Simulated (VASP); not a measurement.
Calculation: PBEsol GGA, VASP's PBE PAW potentials (set 64) (plane waves; VASP).

The input files of a VASP run:

### INCAR
```
! general
SYSTEM  = SnO2
PREC    = Accurate
ENCUT   = 520
LREAL   = .FALSE.
LASPH   = .TRUE.

! electronic loop
EDIFF   = 1E-6
NELM    = 100
ALGO    = Normal
LMAXMIX = 4

! smearing
ISMEAR  = 0
SIGMA   = 0.05

! functional
GGA     = PS

! ions
IBRION  = 2
NSW     = 60
ISIF    = 3
EDIFFG  = -0.02

! output
LWAVE   = .FALSE.
LCHARG  = .FALSE.
```

KPOINTS:
```
kpoints
0
G
4 4 4
```

File POSCAR:
```
SnO2
1
    4.7444042571     0.0000000000     0.0000000000
    0.0000000000     5.7632362438     0.0000000000
    0.0000000000     0.0000000000     5.2589011801
Sn O
4 8
Direct
  0.5000000000   0.6654309282   0.7500000000
  0.5000000000   0.3345690718   0.2500000000
  1.0000000000   0.8345690718   0.2500000000
  1.0000000000   0.1654309282   0.7500000000
  0.7303411937   0.6069150184   0.0784764112
  0.2696588063   0.3930849816   0.9215235888
  0.7696588063   0.8930849816   0.5784764112
  0.2303411937   0.1069150184   0.4215235888
  0.2303411937   0.8930849816   0.9215235888
  0.7696588063   0.1069150184   0.0784764112
  0.2696588063   0.6069150184   0.4215235888
  0.7303411937   0.3930849816   0.5784764112
```

POTCAR, in this order: Sn_d O (PBE.64 set). Program: vasp_std.

Unless said otherwise, spin-orbit coupling is left out, though it shifts the bands of the heavy elements here.

### Question
Estimate the energy per atom (σ→0) and the band gap (on the k-mesh).

### Answer

* **energy per atom (σ→0)**: -6.597 eV/atom
* **band gap (on the k-mesh)**: 1.21 eV

File OSZICAR:
```
...
       N       E                     dE             d eps       ncg     rms          rms(c)
DAV:   1    -0.791674540381E+02    0.59752E-03   -0.44067E-01  3522   0.324E+00    0.150E-01
DAV:   2    -0.791684603034E+02   -0.10063E-02   -0.12224E-02  3860   0.596E-01    0.641E-02
DAV:   3    -0.791684136984E+02    0.46605E-04   -0.40814E-04  4574   0.119E-01    0.394E-02
DAV:   4    -0.791683871263E+02    0.26572E-04   -0.51392E-05  4802   0.892E-02    0.130E-02
DAV:   5    -0.791683861553E+02    0.97104E-06   -0.27173E-05  5064   0.337E-02    0.563E-03
DAV:   6    -0.791683854448E+02    0.71051E-06   -0.34754E-06  2944   0.211E-02
   5 F= -.79168385E+02 E0= -.79168385E+02  d E =-.625415E-03
```

The structure comes from a computed database's SnO2 entry (Pbcn); how it stands against other phases isn't given here. This run relaxes it. Symmetry was kept, so distortions that lower it aren't found. The start is the result of an earlier pass.
